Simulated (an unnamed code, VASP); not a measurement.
# AlP in two plane-wave programs

One calculation is typed for both programs; each brings its own data sets. How far apart do they land? The cell is generated by rule, not measured, and may not be a known phase. The cell is taken from a series of runs on this material, whose earlier steps may have relaxed, scaled, displaced or heated it; both programs get it as it stands.

Calculated with the unnamed code; plane waves, with VASP 6.6.1 beside it; PBE.

The structure was built from a prototype and need not be the compound's stable phase.

### Step 1. The starting structure

It takes space group Cmme (No. 67, orthorhombic). The conventional cell has a = 6.546 Å, b = 13.558 Å, c = 2.894 Å, α = 90.00°, β = 90.00°, γ = 90.00°. Al has 4 P at 2.47 Å nearest. Nearest to Al lie 4 P at 2.52 Å. Nearest to P lie 4 Al at 2.47 to 2.52 Å. Farther neighbours are not listed.

### Step 2. VASP: zone-centre phonons, PBE

Second derivatives magnify differences that forces hide, and they need a tight electronic threshold.

Lines of VASP's logs that name or quote its potential files are left out.

File INCAR:

```
SYSTEM = AlP
PREC = Accurate
ENCUT = 500
EDIFF = 1E-08
NELM = 120
ISMEAR = 1
SIGMA = 0.15
LREAL = .FALSE.
ALGO = Normal
GGA = PE
NBANDS = 24
LORBIT = 11
LWAVE = .FALSE.
LCHARG = .FALSE.
ISIF = 2
IBRION = 8
LASPH = .TRUE.
GGA_COMPAT = .FALSE.
KPAR = 2
```

File POSCAR:

```
AlP
1.0
    3.2728443782     -6.7789352413      0.0000000000
    3.2728443782      6.7789352413      0.0000000000
    0.0000000000      0.0000000000      2.8937322022
Al P
4 4
Direct
    0.2500000000      0.2500000000      0.0000000000
    0.7500000000      0.7500000000      0.0000000000
    0.5000000000      0.0000000000      0.0000000000
    0.0000000000      0.5000000000      0.0000000000
    0.8776135786      0.1223864214      0.7188882735
    0.3776135786      0.6223864214      0.2811117265
    0.1223864214      0.8776135786      0.2811117265
    0.6223864214      0.3776135786      0.7188882735
```

File KPOINTS:

```
Automatic mesh
0
Gamma
6 6 12
0 0 0
```

The projector-augmented-wave data sets are Al and P (PBE family, release 64).

Command:

```sh
mpirun -np 2 vasp_std
```

Numbers of over 12 decimals in the logs are rounded to 6 here.

What it wrote:

```text
[banner, memory and clock lines left out]
running    2 mpi-ranks, on    1 nodes
 distrk:  each k-point on    1 cores,    2 groups
 distr:  one band on    1 cores,    1 groups

 POSCAR found type information on POSCAR AlP
 POSCAR found :  2 types and       8 ions
 LDA part: xc-table for (Slater+PW92), standard interpolation
 POSCAR, INCAR and KPOINTS ok, starting setup
 FFT: planning ... GRIDC
 FFT: planning ... GRID_SOFT
 FFT: planning ... GRID
 WAVECAR not read
 entering main loop
       N       E                     dE             d eps       ncg     rms          rms(c)
DAV:   1     0.796203998233E+02    0.79620E+02   -0.12295E+04  4368   0.109E+03
DAV:   2    -0.310181693185E+02   -0.11064E+03   -0.10431E+03  5624   0.159E+02
DAV:   3    -0.375148652493E+02   -0.64967E+01   -0.63016E+01  5808   0.368E+01
DAV:   4    -0.376028008610E+02   -0.87936E-01   -0.87858E-01  5248   0.521E+00
DAV:   5    -0.376042429710E+02   -0.14421E-02   -0.14418E-02  5840   0.644E-01    0.832E+00
DAV:   6    -0.371250446213E+02    0.47920E+00   -0.67906E-01  5072   0.324E+00    0.495E+00
DAV:   7    -0.370399177773E+02    0.85127E-01   -0.35787E-01  5624   0.245E+00    0.130E+00
DAV:   8    -0.370343426613E+02    0.55751E-02   -0.37231E-02  5184   0.858E-01    0.276E-01
DAV:   9    -0.370342571508E+02    0.85510E-04   -0.15171E-03  5728   0.200E-01    0.169E-01
DAV:  10    -0.370342225773E+02    0.34574E-04   -0.29350E-04  5312   0.784E-02    0.666E-02
DAV:  11    -0.370342175247E+02    0.50526E-05   -0.76002E-05  5464   0.440E-02    0.285E-02
DAV:  12    -0.370342155460E+02    0.19787E-05   -0.48668E-06  5536   0.104E-02    0.185E-02
DAV:  13    -0.370342160395E+02   -0.49352E-06   -0.16044E-06  5544   0.559E-03    0.369E-03
DAV:  14    -0.370342159721E+02    0.67399E-07   -0.58011E-08  5456   0.132E-03    0.195E-03
DAV:  15    -0.370342159654E+02    0.67296E-08   -0.10742E-08  3688   0.508E-04
   1 F= -.37034216E+02 E0= -.37035377E+02  d E =0.348182E-02
 Linear response reoptimize wavefunctions to high precision
DAV:   1    -0.370342159595E+02    0.58374E-08   -0.14087E-09  3648   0.199E-04
DAV:   2    -0.370342159596E+02   -0.78217E-10   -0.21339E-10  3304   0.779E-05
 Linear response DOF=           9
 Linear response progress:
  Degree of freedom:   1/  9
       N       E                     dE             d eps       ncg     rms          rms(c)
RMM:   1    -0.132289445494E-01   -0.13229E-01    0.23187E-02 17260   0.667E-01
RMM:   2    -0.105216864284E-01    0.27073E-02   -0.16230E-03 10019   0.195E-01    0.942E-02
RMM:   3    -0.104229265588E-01    0.98760E-04   -0.38339E-04 10192   0.603E-02    0.471E-02
RMM:   4    -0.104297391631E-01   -0.68126E-05   -0.42391E-05 10684   0.240E-02    0.230E-02
RMM:   5    -0.104415654996E-01   -0.11826E-04   -0.60625E-06 10600   0.104E-02    0.691E-03
RMM:   6    -0.104400767076E-01    0.14888E-05   -0.12085E-07 10712   0.395E-03    0.795E-04
RMM:   7    -0.104386105298E-01    0.14662E-05    0.61767E-08 11016   0.886E-04    0.320E-04
RMM:   8    -0.104387814036E-01   -0.17087E-06    0.55904E-08 11049   0.363E-04    0.829E-05
RMM:   9    -0.104387333455E-01    0.48058E-07    0.75366E-08 11120   0.940E-05    0.364E-05
RMM:  10    -0.104387459860E-01   -0.12640E-07    0.94175E-09 11487   0.272E-05    0.662E-06
RMM:  11    -0.104387681262E-01   -0.22140E-07    0.30217E-09 11343   0.136E-05    0.348E-06
RMM:  12    -0.104387666671E-01    0.14590E-08    0.67165E-09 11436   0.660E-06    0.587E-07
 first order change of Fermi-energy  -0.41590E-05
 force on displaced ion       1 direction 1 :  -7.091  -0.000  -0.000
 Linear response progress:
  Degree of freedom:   2/  9
       N       E                     dE             d eps       ncg     rms          rms(c)
RMM:   1    -0.142975105948E-01   -0.14298E-01    0.16591E-02 17496   0.672E-01
RMM:   2    -0.107102187696E-01    0.35873E-02   -0.17491E-03 10095   0.199E-01    0.887E-02
RMM:   3    -0.106196498891E-01    0.90569E-04   -0.30059E-04 10409   0.559E-02    0.453E-02
RMM:   4    -0.106270736509E-01   -0.74238E-05   -0.62032E-05 10708   0.273E-02    0.183E-02
RMM:   5    -0.106283857810E-01   -0.13121E-05   -0.35434E-06 10772   0.809E-03    0.564E-03
RMM:   6    -0.106270542515E-01    0.13315E-05   -0.55809E-07 10666   0.284E-03    0.872E-04
RMM:   7    -0.106256250238E-01    0.14292E-05   -0.37802E-08 11012   0.885E-04    0.336E-04
RMM:   8    -0.106255274186E-01    0.97605E-07    0.46167E-08 11091   0.318E-04    0.698E-05
RMM:   9    -0.106256371873E-01   -0.10977E-06    0.83325E-08 11252   0.777E-05    0.321E-05
RMM:  10    -0.106256753703E-01   -0.38183E-07    0.50935E-10 11250   0.295E-05    0.673E-06
RMM:  11    -0.106256603437E-01    0.15027E-07    0.26285E-08 11470   0.125E-05    0.191E-06
RMM:  12    -0.106256630523E-01   -0.27086E-08    0.57229E-09 11457   0.559E-06    0.653E-07
 first order change of Fermi-energy  -0.11002E-04
 force on displaced ion       1 direction 2 :   0.000  -7.791   0.000
 Linear response progress:
  Degree of freedom:   3/  9
       N       E                     dE             d eps       ncg     rms          rms(c)
RMM:   1    -0.424909235236E-02   -0.42491E-02   -0.40061E-03 13913   0.333E-01
RMM:   2    -0.375196343606E-02    0.49713E-03   -0.28223E-04 10454   0.805E-02    0.440E-02
RMM:   3    -0.370260406893E-02    0.49359E-04   -0.41488E-05 11245   0.251E-02    0.263E-02
[...]
RMM:   3    -0.104160227122E-01    0.75984E-04   -0.26676E-04 10413   0.528E-02    0.416E-02
RMM:   4    -0.104176631249E-01   -0.16404E-05   -0.48146E-05 10635   0.245E-02    0.171E-02
RMM:   5    -0.104154476100E-01    0.22155E-05   -0.41504E-06 10585   0.834E-03    0.443E-03
RMM:   6    -0.104141491678E-01    0.12984E-05   -0.47163E-07 10703   0.256E-03    0.882E-04
RMM:   7    -0.104124537996E-01    0.16954E-05   -0.30924E-08 10974   0.932E-04    0.322E-04
RMM:   8    -0.104122476483E-01    0.20615E-06    0.30656E-08 11138   0.318E-04    0.895E-05
RMM:   9    -0.104124058215E-01   -0.15817E-06   -0.61874E-08 11014   0.122E-04    0.305E-05
RMM:  10    -0.104124466667E-01   -0.40845E-07   -0.69683E-09 11442   0.453E-05    0.137E-05
RMM:  11    -0.104124208283E-01    0.25838E-07   -0.41464E-09 11149   0.213E-05    0.413E-06
RMM:  12    -0.104124217881E-01   -0.95978E-09   -0.69076E-09 11741   0.828E-06    0.838E-07
 first order change of Fermi-energy   0.64883E-05
 force on displaced ion       3 direction 2 :  -0.000  -6.203   0.000
 Linear response progress:
  Degree of freedom:   6/  9
       N       E                     dE             d eps       ncg     rms          rms(c)
RMM:   1    -0.411681830643E-02   -0.41168E-02   -0.41575E-03 12967   0.318E-01
RMM:   2    -0.366123020363E-02    0.45559E-03   -0.26604E-04  9806   0.778E-02    0.415E-02
RMM:   3    -0.360587671494E-02    0.55353E-04   -0.42303E-05 10493   0.238E-02    0.247E-02
RMM:   4    -0.358142317146E-02    0.24454E-04   -0.75663E-06 10443   0.130E-02    0.109E-02
RMM:   5    -0.357282267251E-02    0.86005E-05   -0.17614E-06 10292   0.721E-03    0.220E-03
RMM:   6    -0.356997473404E-02    0.28479E-05   -0.22923E-07 10729   0.204E-03    0.414E-04
RMM:   7    -0.356952493770E-02    0.44980E-06   -0.90355E-09 10953   0.490E-04    0.144E-04
RMM:   8    -0.356959645003E-02   -0.71512E-07    0.52308E-10 11110   0.125E-04    0.539E-05
RMM:   9    -0.356961375726E-02   -0.17307E-07    0.19995E-09 11022   0.470E-05    0.133E-05
RMM:  10    -0.356964752021E-02   -0.33763E-07   -0.30708E-09 11107   0.171E-05    0.315E-06
RMM:  11    -0.356965065337E-02   -0.31332E-08    0.69626E-10 11061   0.577E-06    0.125E-06
 first order change of Fermi-energy  -0.90581E-05
 force on displaced ion       3 direction 3 :   2.364   0.000  -0.760
 Linear response progress:
  Degree of freedom:   7/  9
       N       E                     dE             d eps       ncg     rms          rms(c)
RMM:   1    -0.654858067801E-01   -0.65486E-01    0.46661E-02 24024   0.126E+00
RMM:   2    -0.608255243379E-01    0.46603E-02   -0.33311E-03 16607   0.267E-01    0.998E-02
RMM:   3    -0.609375670174E-01   -0.11204E-03   -0.57838E-04 17424   0.746E-02    0.499E-02
RMM:   4    -0.610971174092E-01   -0.15955E-03   -0.82448E-05 17862   0.303E-02    0.196E-02
RMM:   5    -0.611738935554E-01   -0.76776E-04   -0.99847E-06 17987   0.125E-02    0.544E-03
RMM:   6    -0.611894830819E-01   -0.15590E-04   -0.69424E-07 18103   0.367E-03    0.250E-03
RMM:   7    -0.611857585751E-01    0.37245E-05   -0.17457E-07 18132   0.170E-03    0.584E-04
RMM:   8    -0.611916922954E-01   -0.59337E-05   -0.35562E-08 17981   0.688E-04    0.969E-05
RMM:   9    -0.611910071771E-01    0.68512E-06    0.17790E-07 19218   0.108E-04    0.444E-05
RMM:  10    -0.611907324871E-01    0.27469E-06   -0.44056E-08 18860   0.492E-05    0.190E-05
RMM:  11    -0.611908684400E-01   -0.13595E-06   -0.10959E-07 18917   0.265E-05    0.280E-06
RMM:  12    -0.611908748016E-01   -0.63616E-08    0.65541E-08 19823   0.122E-05    0.185E-06
 first order change of Fermi-energy  -0.93996E-05
 force on displaced ion       5 direction 1 :  -6.523  -0.002  -0.002
 Linear response progress:
  Degree of freedom:   8/  9
       N       E                     dE             d eps       ncg     rms          rms(c)
RMM:   1    -0.661550564026E-01   -0.66155E-01    0.56746E-02 14375   0.127E+00
RMM:   2    -0.617236537271E-01    0.44314E-02   -0.32670E-03  9770   0.264E-01    0.996E-02
RMM:   3    -0.618228599450E-01   -0.99206E-04   -0.60832E-04 10373   0.753E-02    0.486E-02
RMM:   4    -0.619655680783E-01   -0.14271E-03   -0.68370E-05 10638   0.304E-02    0.198E-02
RMM:   5    -0.620311226291E-01   -0.65555E-04    0.16373E-06 10759   0.114E-02    0.587E-03
RMM:   6    -0.620450965287E-01   -0.13974E-04    0.18959E-06 10885   0.346E-03    0.278E-03
RMM:   7    -0.620463906432E-01   -0.12941E-05    0.22066E-07 10999   0.119E-03    0.126E-03
RMM:   8    -0.620497356361E-01   -0.33450E-05   -0.33294E-07 11196   0.496E-04    0.129E-04
RMM:   9    -0.620503878393E-01   -0.65220E-06   -0.40584E-08 11007   0.189E-04    0.449E-05
RMM:  10    -0.620502281897E-01    0.15965E-06    0.42403E-07 11883   0.583E-05    0.184E-05
RMM:  11    -0.620501579495E-01    0.70240E-07    0.27387E-08 11252   0.302E-05    0.664E-06
RMM:  12    -0.620501615052E-01   -0.35557E-08    0.41263E-08 11464   0.140E-05    0.151E-06
 first order change of Fermi-energy   0.37801E-01
 force on displaced ion       5 direction 2 :   0.000  -7.812   0.405
 Linear response progress:
  Degree of freedom:   9/  9
       N       E                     dE             d eps       ncg     rms          rms(c)
RMM:   1    -0.371858287437E-01   -0.37186E-01   -0.70324E-03 13441   0.957E-01
RMM:   2    -0.354069431744E-01    0.17789E-02   -0.11553E-03  9895   0.164E-01    0.595E-02
RMM:   3    -0.355684423351E-01   -0.16150E-03   -0.84518E-05 10266   0.351E-02    0.334E-02
RMM:   4    -0.357189773234E-01   -0.15053E-03   -0.27466E-05 10274   0.212E-02    0.114E-02
RMM:   5    -0.357543200693E-01   -0.35343E-04   -0.29290E-06 10819   0.709E-03    0.430E-03
RMM:   6    -0.357275449577E-01    0.26775E-04   -0.13053E-06 10530   0.316E-03    0.103E-03
RMM:   7    -0.357298719028E-01   -0.23269E-05    0.14991E-08 11191   0.557E-04    0.520E-04
RMM:   8    -0.357311269783E-01   -0.12551E-05   -0.33085E-08 11010   0.224E-04    0.759E-05
RMM:   9    -0.357306173852E-01    0.50959E-06    0.36951E-08 11476   0.627E-05    0.240E-05
RMM:  10    -0.357306300001E-01   -0.12615E-07   -0.21482E-08 11475   0.223E-05    0.833E-06
RMM:  11    -0.357306628108E-01   -0.32811E-07    0.13416E-08 11647   0.109E-05    0.265E-06
RMM:  12    -0.357306490505E-01    0.13760E-07    0.35166E-09 10964   0.704E-06    0.690E-07
RMM:  13    -0.357306497664E-01   -0.71591E-09   -0.66972E-09  8216   0.557E-06    0.223E-07
 first order change of Fermi-energy  -0.11534E+00
 force on displaced ion       5 direction 3 :   0.000   0.416  -2.065
 Linear response finished
```

(Part 1 of 2 ends here.)

[Lines on the potential files, build, host, timing and source positions are cut from VASP's logs without a mark.]

[Logs are printed without paths, hosts, clocks, repeated set-up lines and the standing remarks that a program may print on its own settings, such as how far it seeks lower states.]

[Hosts, paths, dates, database ids (printed as entryN), source tags and the programs' standing remarks are cut or masked in the printed files.]

[VASP runs that did not converge can be left out without a line of their own.]
